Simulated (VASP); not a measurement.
# MgPd (Fm-3m) in VASP: notebook

MgPd is run at these levels: PBE; tasks: single point, relaxation of cell and atoms.

Everything below comes from runs of VASP 6.6.1. Logs are shortened: lines on timing, memory, paths and dates and some standing lists are left out, and cuts for length are marked.

## 1. The cell of the first run

The structure is cubic, space group Fm-3m (No. 225). The conventional cell has a = 5.298 Å, b = 5.298 Å, c = 5.298 Å, α = 90.00°, β = 90.00°, γ = 90.00°. Within 3.5 Å of Mg (site symmetry m-3m) lie 6 Pd at 2.65 Å. Pd (site symmetry m-3m) has 6 Mg at 2.65 Å within 3.5 Å.

## 2. Single point, PBE

INCAR reads:

```
  ALGO = Normal
  EDIFF = 1E-6
  ENCUT = 600
  GGA = PE
  GGA_COMPAT = F
  ISIF = 2
  ISMEAR = -1
  LASPH = T
  LCHARG = F
  LREAL = F
  LWAVE = F
  NBANDS = 13
  NELM = 120
  PREC = Accurate
  SIGMA = 0.05
```

KPOINTS reads:

```
k-points
0
Gamma
  7 7 7
```

POSCAR reads:

```
MgPd
1.0
    0.0000000000      2.6490835882      2.6490835882
    2.6490835882      0.0000000000      2.6490835882
    2.6490835882      2.6490835882      0.0000000000
Mg Pd
1 1
Direct
    0.0000000000      0.0000000000      0.0000000000
    0.5000000000      0.5000000000      0.5000000000
```

Potentials or basis: VASP PAW PBE potentials, release 64 (Mg, Pd).

Command:

```console
$ cat potpaw_PBE.64/Mg/POTCAR potpaw_PBE.64/Pd/POTCAR > POTCAR
$ mpirun -np 1 vasp_std > vasp.out
```

OUTCAR:

```text
EDIFF = 1E-6
   ENCUT = 600
   GGA = PE
   ISIF = 2
   ISMEAR = -1
   LASPH = T
   LREAL = F
   NELM = 120
   PREC = Accurate

 ion  position               nearest neighbor table
   1  0.000  0.000  0.000-   2 2.65   2 2.65   2 2.65   2 2.65   2 2.65   2 2.65
   2  0.500  0.500  0.500-   1 2.65   1 2.65   1 2.65   1 2.65   1 2.65   1 2.65

  LATTYP: Found a face centered cubic cell.
 ALAT       =     5.2981671764

  Lattice vectors:

 A1 = (   0.0000000000,   2.6490835882,   2.6490835882)
 A2 = (   2.6490835882,   0.0000000000,   2.6490835882)
 A3 = (   2.6490835882,   2.6490835882,   0.0000000000)

Analysis of symmetry for initial positions (statically):
=====================================================================
 Subroutine PRICEL returns:
 Original cell was already a primitive cell.

 Routine SETGRP: Setting up the symmetry group for a
 face centered cubic supercell.

 Subroutine GETGRP returns: Found 48 space group operations
 (whereof 48 operations were pure point group operations)
 out of a pool of 48 trial point group operations.

The static configuration has the point symmetry O_h .

Analysis of symmetry for dynamics (positions and initial velocities):
=====================================================================
 Subroutine PRICEL returns:
 Original cell was already a primitive cell.

 Routine SETGRP: Setting up the symmetry group for a
 face centered cubic supercell.

 Subroutine GETGRP returns: Found 48 space group operations
 (whereof 48 operations were pure point group operations)
 out of a pool of 48 trial point group operations.

The dynamic configuration has the point symmetry O_h .

 Subroutine INISYM returns: Found 48 space group operations
 (whereof 48 operations are pure point group operations),
 and found     1 'primitive' translations

----------------------------------------------------------------------------------------

                                     Primitive cell

  volume of cell :      37.1807

  direct lattice vectors                    reciprocal lattice vectors
     0.000000000  2.649083588  2.649083588    -0.188744516  0.188744516  0.188744516
     2.649083588  0.000000000  2.649083588     0.188744516 -0.188744516  0.188744516
     2.649083588  2.649083588  0.000000000     0.188744516  0.188744516 -0.188744516

  length of vectors
     3.746369938  3.746369938  3.746369938     0.326915092  0.326915092  0.326915092

  position of ions in fractional coordinates (direct lattice)
     0.000000000  0.000000000  0.000000000
     0.500000000  0.500000000  0.500000000

  ion indices of the primitive-cell ions
   primitive index   ion index
                 1           1
                 2           2

----------------------------------------------------------------------------------------

 KPOINTS: k-points

Automatic generation of k-mesh.
 Grid dimensions read from file:
 generate k-points for:    7    7    7

 Generating k-lattice:

  Cartesian coordinates                     Fractional coordinates (reciprocal lattice)
    -0.026963502  0.026963502  0.026963502     0.142857143  0.000000000  0.000000000
     0.026963502 -0.026963502  0.026963502     0.000000000  0.142857143  0.000000000
     0.026963502  0.026963502 -0.026963502     0.000000000  0.000000000  0.142857143

  Length of vectors
     0.046702156  0.046702156  0.046702156

  Shift w.r.t. Gamma in fractional coordinates (k-lattice)
     0.000000000  0.000000000  0.000000000

 Subroutine IBZKPT returns following result:
 ===========================================

 Found     20 irreducible k-points:

 Following reciprocal coordinates:
            Coordinates               Weight
  0.000000  0.000000  0.000000      1.000000
  0.142857  0.000000  0.000000      8.000000
  0.285714  0.000000  0.000000      8.000000
  0.428571  0.000000  0.000000      8.000000
  0.142857  0.142857  0.000000      6.000000
  0.285714  0.142857  0.000000     24.000000
[... 12 lines left out ...]
 -0.428571  0.428571  0.142857     24.000000
 -0.285714  0.428571  0.142857     24.000000
   k-points           NKPTS =     20   k-points in BZ     NKDIM =     20   number of bands    NBANDS=     13
   number of dos      NEDOS =    301   number of ions     NIONS =      2
   total plane-waves  NPLWV =  27000
   dimension x,y,z NGX =    30 NGY =   30 NGZ =   30
   dimension x,y,z NGXF=    60 NGYF=   60 NGZF=   60
   ions per type =               1   1
   NGX,Y,Z   is equivalent  to a cutoff of  13.31, 13.31, 13.31 a.u.
   NGXF,Y,Z  is equivalent  to a cutoff of  26.63, 26.63, 26.63 a.u.
 SYSTEM =  unknown system
   PREC   = accura    normal or accurate (medium, high low for compatibility)
   ISTART =      0    job   : 0-new  1-cont  2-samecut
   ICHARG =      2    charge: 1-file 2-atom 10-const
   ISPIN  =      1    spin polarized calculation?
   LNONCOLLINEAR =      F non collinear calculations
   LSORBIT =      F    spin-orbit coupling
   LASPH  =      T    aspherical Exc in radial PAW
   ENCUT  =  600.0 eV  44.10 Ry    6.64 a.u.   7.48  7.48  7.48*2*pi/ulx,y,z
   NELM   =    120;   NELMIN=  2; NELMDL= -5     # of ELM steps
   EDIFF  = 0.1E-05   stopping-criterion for ELM
   LREAL  =      F    real-space projection
   EDIFFG = 0.1E-04   stopping-criterion for IOM
   NSW    =      0    number of steps for IOM
   IBRION =     -1    ionic relax: 0-MD 1-quasi-New 2-CG
   NFREE  =      0    steps in history (QN), initial steepest desc. (CG)
   ISIF   =      2    stress and relaxation
   ISYM   =      2    0-nonsym 1-usesym 2-fastsym
   POTIM  = 0.5000    time-step for ionic-motion
   TEBEG  =    0.0;   TEEND  =   0.0 temperature during run
   PSTRESS=    0.0 pullay stress
   NELECT =      12.0000    total number of electrons
   NUPDOWN=      -1.0000    fix difference up-down
   EMIN   =  10.00;   EMAX   =-10.00  energy-range for DOS
   EFERMI =   0.00;   METHOD = LEGACY
   ISMEAR =    -1;   SIGMA  =   0.05  broadening in eV -4-tet -1-fermi 0-gaus
   EFERMI_NEDOS =   21; number of points for ismear=-14 and -15
   IALGO  =     38    algorithm
   IMIX   =      4    mixing-type and parameters
     AMIX     =   0.40;   BMIX     =  1.00
     AMIX_MAG =   1.60;   BMIX_MAG =  1.00
  volume/ion in A,a.u.               =      18.59       125.45
  Fermi-wavevector in a.u.,A,eV,Ry     =   1.122956  2.122080 17.157371  1.261031
  Thomas-Fermi vector in A             =   2.259620
   LORBIT       =      0    0 simple, 1 ext, 2 COOP (PROOUT), +10 PAW based schemes
   GGA     = PE    functional components
   LHFCALC =     F    Hartree Fock is set to
   AEXX    =    0.0000 exact exchange contribution
   IVDW    =     0    specifies the selected vdW correction
   LEPSILON=     F    determine dielectric tensor
   LRPA    =     F    only Hartree local field effects (RPA)
 non-spin polarized calculation
  energy-cutoff  :      600.00
  volume of cell :       37.18
 maximum number of plane-waves:      1267
 NGX is ok and might be reduce to    30
   NGX = 15   NGY = 15   NGZ = 15

 number of electron      12.0000000 magnetization

 Free energy of the ion-electron system (eV)
  ---------------------------------------------------
  ext. energy  EPLUGINS =         0.00000000
  ---------------------------------------------------
  free energy    TOTEN  =        -7.33140268 eV

  energy without entropy =       -7.32890428  energy(sigma->0) =       -7.33015348

 E-fermi :   5.1446     XC(G=0): -10.3535

 val. band max:        4.9737765519   @ k =  -0.4286   0.1429   0.0000
 cond. band min:       5.3231435100   @ k =  -0.2857   0.4286   0.1429
 fundamental gap:      0.3493669581
 Fermi energy:         5.1445746646

 k-point     1 :       0.0000    0.0000    0.0000
  band No.  band energies     occupation
      1      -1.5089      2.00000
      2       2.4508      2.00000
      3       2.4508      2.00000
      4       2.4508      2.00000
      5       2.5612      2.00000
      6       2.5612      2.00000
      7      13.5976      0.00000
      8      13.5976      0.00000
      9      13.5976      0.00000
     10      15.4078      0.00000
     11      16.8921      0.00000
     12      16.8921      0.00000
     13      16.8921      0.00000

 k-point     2 :       0.1429    0.0000    0.0000
  band No.  band energies     occupation
      1      -1.1549      2.00000
      2       2.3793      2.00000
      3       2.4581      2.00000
      4       2.4581      2.00000
      5       2.6100      2.00000
      6       2.6100      2.00000
      7      11.4653      0.00000
      8      13.4780      0.00000
      9      13.4780      0.00000
     10      15.0123      0.00000
     11      17.1027      0.00000
     12      17.1027      0.00000
     13      18.0825      0.00000

 k-point     3 :       0.2857    0.0000    0.0000
  band No.  band energies     occupation
      1      -0.1702      2.00000
      2       2.2840      2.00000
      3       2.3262      2.00000
      4       2.3262      2.00000
      5       2.8941      2.00000
      6       2.8941      2.00000
      7       8.1882      0.00000
      8      13.1287      0.00000
      9      13.1287      0.00000
     10      14.6807      0.00000
     11      16.2002      0.00000
     12      16.2002      0.00000
     13      17.9886      0.00000

 k-point     4 :       0.4286    0.0000    0.0000
  band No.  band energies     occupation
      1       0.9106      2.00000
      2       2.2179      2.00000
      3       2.2179      2.00000
      4       2.6149      2.00000
      5       3.1544      2.00000
      6       3.1544      2.00000
      7       5.4380      0.00564
      8      12.7206      0.00000
      9      12.7206      0.00000
     10      14.3082      0.00000
     11      15.5247      0.00000
     12      15.5247      0.00000
     13      17.9394      0.00000

 k-point     5 :       0.1429    0.1429    0.0000
  band No.  band energies     occupation
      1      -1.0400      2.00000
      2       2.3113      2.00000
      3       2.4268      2.00000
      4       2.5850      2.00000
      5       2.5850      2.00000
      6       2.6236      2.00000
      7      12.2690      0.00000
      8      12.2690      0.00000
      9      13.2106      0.00000
     10      14.3345      0.00000
     11      15.7495      0.00000
     12      17.8080      0.00000
     13      17.8080      0.00000
[... 193 lines left out ...]
 k-point    18 :      -0.4286    0.2857    0.1429
  band No.  band energies     occupation
      1       1.4555      2.00000
      2       1.8492      2.00000
      3       2.2501      2.00000
      4       2.5024      2.00000
      5       3.1799      2.00000
      6       4.1378      2.00000
      7       6.0221      0.00000
      8       8.8148      0.00000
      9      10.1540      0.00000
     10      14.9369      0.00000
     11      16.3768      0.00000
     12      17.7827      0.00000
     13      19.6774      0.00000

 k-point    19 :      -0.4286    0.4286    0.1429
  band No.  band energies     occupation
      1       1.2410      2.00000
      2       1.9154      2.00000
      3       2.4705      2.00000
      4       2.7472      2.00000
      5       3.3144      2.00000
      6       4.3631      2.00000
      7       6.8257      0.00000
      8       7.9081      0.00000
      9       8.5282      0.00000
     10      14.5926      0.00000
     11      14.9900      0.00000
     12      18.7786      0.00000
     13      21.6317      0.00000

 k-point    20 :      -0.2857    0.4286    0.1429
  band No.  band energies     occupation
      1       1.4855      2.00000
      2       1.9963      2.00000
      3       2.3214      2.00000
      4       2.5574      2.00000
      5       3.3147      2.00000
      6       5.3231      0.05470
      7       6.1744      0.00000
      8       6.7249      0.00000
      9       8.8369      0.00000
     10      15.0789      0.00000
     11      17.5790      0.00000
     12      17.6730      0.00000
     13      18.9374      0.00000

------------------------ aborting loop because EDIFF is reached ----------------------------------------

  FORCE on cell =-STRESS in cart. coord.  units (eV):
  Direction    XX          YY          ZZ          XY          YZ          ZX
  --------------------------------------------------------------------------------------
  -------------------------------------------------------------------------------------
  Total       -0.0196937     -0.0196937     -0.0196937      0.0000000      0.0000000      0.0000000
  in kB       -0.8486334     -0.8486334     -0.8486334      0.0000000      0.0000000      0.0000000
  external PRESSURE =      -0.8486334 kB  Pullay stress =       0.0000000 kB

 VOLUME and BASIS-vectors are now :
 -----------------------------------------------------------------------------
  energy-cutoff  :      600.00
  volume of cell :       37.18
      direct lattice vectors                 reciprocal lattice vectors
     0.000000000  2.649083588  2.649083588    -0.188744516  0.188744516  0.188744516
     2.649083588  0.000000000  2.649083588     0.188744516 -0.188744516  0.188744516
     2.649083588  2.649083588  0.000000000     0.188744516  0.188744516 -0.188744516

 POSITION                                       TOTAL-FORCE (eV/Angst)
 -----------------------------------------------------------------------------------
      0.00000      0.00000      0.00000         0.000000      0.000000     -0.000000
      2.64908      2.64908      2.64908        -0.000000     -0.000000      0.000000
 -----------------------------------------------------------------------------------
    total drift:                                0.000000     -0.000000      0.000000

  FREE ENERGIE OF THE ION-ELECTRON SYSTEM (eV)
  ---------------------------------------------------
  free  energy   TOTEN  =        -7.3314026769 eV

  energy  without entropy=       -7.3289042751  energy(sigma->0) =       -7.33015348
```

It took 12 s on 1 thread of Intel Xeon 8481C, shared host; peak memory 0.17 GiB.

Results:

- Free energy: -7.3314 eV
- Pressure: -0.1 GPa
- Band gap on the k mesh: zero (bands 6 and 7 overlap by 0.35 eV)

## 3. Relaxation of cell and atoms, PBE

This run uses another cell than the first one, of 16.97 Å³/atom.

INCAR reads:

```
PREC = Accurate ; ENCUT = 600
EDIFF = 1E-7 ; ISMEAR = -1
SIGMA = 0.05 ; LREAL = False
LASPH = True ; NELM = 120
ALGO = Normal ; ISIF = 3
LWAVE = False ; LCHARG = False
GGA = PE ; IBRION = 2
NSW = 60 ; EDIFFG = -0.03
GGA_COMPAT = False ; NELMIN = 4
```

KPOINTS reads:

```
regular mesh
0
Gamma
  7 7 7
```

POSCAR reads:

```
MgPd
1.0
    0.0000000000      2.5700000000      2.5700000000
    2.5700000000      0.0000000000      2.5700000000
    2.5700000000      2.5700000000      0.0000000000
Mg Pd
1 1
Direct
    0.0000000000      0.0000000000      0.0000000000
    0.5000000000      0.5000000000      0.5000000000
```

Potentials or basis: VASP PAW PBE potentials, release 64 (Mg, Pd).

Command:

```console
$ cat potpaw_PBE.64/Mg/POTCAR potpaw_PBE.64/Pd/POTCAR > POTCAR
$ mpirun -np 1 vasp_std > vasp.out
```

Run time: 34 s. Hardware: 1 thread of Intel Xeon 8481C, shared host; peak memory 0.18 GiB.

It converged, with:

```
Free energy                           : -7.3303 eV
Relaxed volume                        : 18.56 Å³/atom
Relaxed cell                          : a = 3.744 Å, b = 3.744 Å, c = 3.744 Å, α = 60.00°, β = 60.00°, γ = 60.00°
Space group after relaxing (to 0.1 Å) : Fm-3m (No. 225)
Energy gained by relaxing             : 34.8 meV/atom
Ionic steps                           : 3
Pressure after relaxing               : 0.0 GPa
Band gap on the k mesh                : zero (bands 6 and 7 overlap by 0.35 eV)
```

The path:
| step | energy change (eV) | largest force (eV/Å) | pressure (GPa) | volume (Å³) |
| --- | --- | --- | --- | --- |
| 1 | 0.0000 | 0.0000 | 7.62 | 33.95 |
| 2 | -0.0646 | 0.0000 | -1.65 | 38.07 |
| 3 | -0.0696 | 0.0000 | 0.03 | 37.11 |

Final structure:
```
Mg Pd
1.0
     0.00000    2.64751    2.64751
     2.64751    0.00000    2.64751
     2.64751    2.64751    0.00000
Mg Pd
1 1
Cartesian
  0.0000 0.0000 0.0000
  2.6475 2.6475 2.6475
```

Levels at points of the mesh, in eV from the Fermi level:
```tsv
k point	band 4	band 5	band 6	band 7	band 8	band 9
(0.00, 0.00, 0.00)	-2.70	-2.59	-2.59	8.46	8.46	8.46
```

## 4. Relaxation of cell and atoms, PBE

INCAR reads:

```
ALGO = Normal
EDIFF = 1E-7
EDIFFG = -0.03
ENCUT = 600
GGA = PE
GGA_COMPAT = F
IBRION = 2
ISIF = 3
ISMEAR = -1
LASPH = T
LCHARG = F
LREAL = F
LWAVE = F
NELM = 120
NELMIN = 4
NSW = 60
PREC = Accurate
SIGMA = 0.05
```

KPOINTS reads:

```
k-points
0
Gamma
  7 7 7
```

POSCAR reads:

```
MgPd
1.0
    0.0000000000      2.6490835882      2.6490835882
    2.6490835882      0.0000000000      2.6490835882
    2.6490835882      2.6490835882      0.0000000000
Mg Pd
1 1
Direct
    0.0000000000      0.0000000000      0.0000000000
    0.5000000000      0.5000000000      0.5000000000
```

Command:

```console
$ cat potpaw_PBE.64/Mg/POTCAR potpaw_PBE.64/Pd/POTCAR > POTCAR
$ mpirun -np 1 vasp_std > vasp.out
```

Run time: 12 s. Hardware: 1 thread of Intel Xeon 8481C, shared host; peak memory 0.17 GiB.

The run converged. Its results:

```yaml
Free_energy: -7.3314 eV
Pressure_after_relaxing: -0.1 GPa
Band_gap_on_the_k_mesh: zero (bands 6 and 7 overlap by 0.35 eV)
```

Final structure:
```xyz
2
Lattice="0.0000 2.6491 2.6491 2.6491 0.0000 2.6491 2.6491 2.6491 0.0000" Properties=species:S:1:pos:R:3 pbc="T T T"
Mg    0.0000    0.0000    0.0000
Pd    2.6491    2.6491    2.6491
```

Levels at points of the mesh, in eV from the Fermi level:
```
           k point  band 4  band 5  band 6  band 7  band 8  band 9
(0.00, 0.00, 0.00)   -2.69   -2.58   -2.58    8.45    8.45    8.45
```

Caveat: the relaxation stopped at its first step, so nothing moved.

## 5. Single point, PBE

INCAR reads:

```
SYSTEM = MgPd
PREC = Accurate
ENCUT = 600
EDIFF = 1E-6
ISMEAR = -1
SIGMA = 0.05
LREAL = .FALSE.
LASPH = .TRUE.
NELM = 120
ALGO = Normal
ISIF = 2
LWAVE = .FALSE.
LCHARG = .FALSE.
GGA = PE
NBANDS = 13
GGA_COMPAT = .FALSE.
```

KPOINTS reads:

```
regular mesh
0
G
  7 7 7
  0 0 0
```

POSCAR is that of step 4.

Command:

```console
$ cat potpaw_PBE.64/Mg/POTCAR potpaw_PBE.64/Pd/POTCAR > POTCAR
$ mpirun -np 1 vasp_std > vasp.out
```

Wall time 13 s (1 thread of Intel Xeon 8481C, shared host); peak memory 0.17 GiB.

It converged, with:

* Free energy: -7.3314 eV
* Pressure: -0.1 GPa
* Band gap on the k mesh: zero (bands 6 and 7 overlap by 0.35 eV)

Levels at points of the mesh, in eV from the Fermi level:
| k point | band 3 | band 4 | band 5 | band 6 | band 7 | band 8 | band 9 | band 10 |
| --- | --- | --- | --- | --- | --- | --- | --- | --- |
| (0.00, 0.00, 0.00) | -2.69 | -2.69 | -2.58 | -2.58 | 8.45 | 8.45 | 8.45 | 10.26 |

## 6. Overview

```csv
task,cell,gap on the mesh (eV),pressure (GPa)
single point,"a = 3.746 Å, angles 60.0°, 2 atoms",none,-0.1
relaxation of cell and atoms,"relaxed from a = 3.635 Å, angles 60.0°, 2 atoms",none,0.0
relaxation of cell and atoms,"relaxed from a = 3.746 Å, angles 60.0°, 2 atoms",none,-0.1
```

Alike in all rows: level PBE; potentials or basis VASP PAW PBE potentials, release 64 (Mg, Pd); no spin polarisation; k mesh 7 × 7 × 7; cutoff (eV) 600; smearing fermi-dirac 0.05 eV.

Caveats: the relaxation stopped at its first step, so nothing moved (at least some runs).

Absolute energies hang on the potentials; compare differences alone.

The gap in the log of VASP goes by the Fermi energy; the results here count the filled bands.